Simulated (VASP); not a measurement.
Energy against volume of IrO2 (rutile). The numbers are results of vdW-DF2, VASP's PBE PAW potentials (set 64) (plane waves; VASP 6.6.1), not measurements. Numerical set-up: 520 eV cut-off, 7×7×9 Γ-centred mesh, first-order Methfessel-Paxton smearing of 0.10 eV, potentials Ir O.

Shape and ions are relaxed at each volume.

```json
[
 {"V (Å³/atom)": "10.973", "E (eV/atom)": "-4.74391"},
 {"V (Å³/atom)": "11.323", "E (eV/atom)": "-4.76950"},
 {"V (Å³/atom)": "11.673", "E (eV/atom)": "-4.77776"},
 {"V (Å³/atom)": "12.023", "E (eV/atom)": "-4.77142"}
]
```

Problem. Fit these four points and predict the energy of the run at 12.373 Å³/atom.

Solution. A cubic in V^(−2/3), the third-order Birch-Murnaghan form, passes through the four points with V0 = 11.69 Å³/atom and B0 = 221 GPa, and gives -4.7528 eV/atom there. The run gave -4.7528 eV/atom, -0.1 meV/atom from the fit; all five points give B0 = 221 GPa.

The compound is IrO2 in the rutile structure. It was relaxed first, which changed the volume by +10 %.
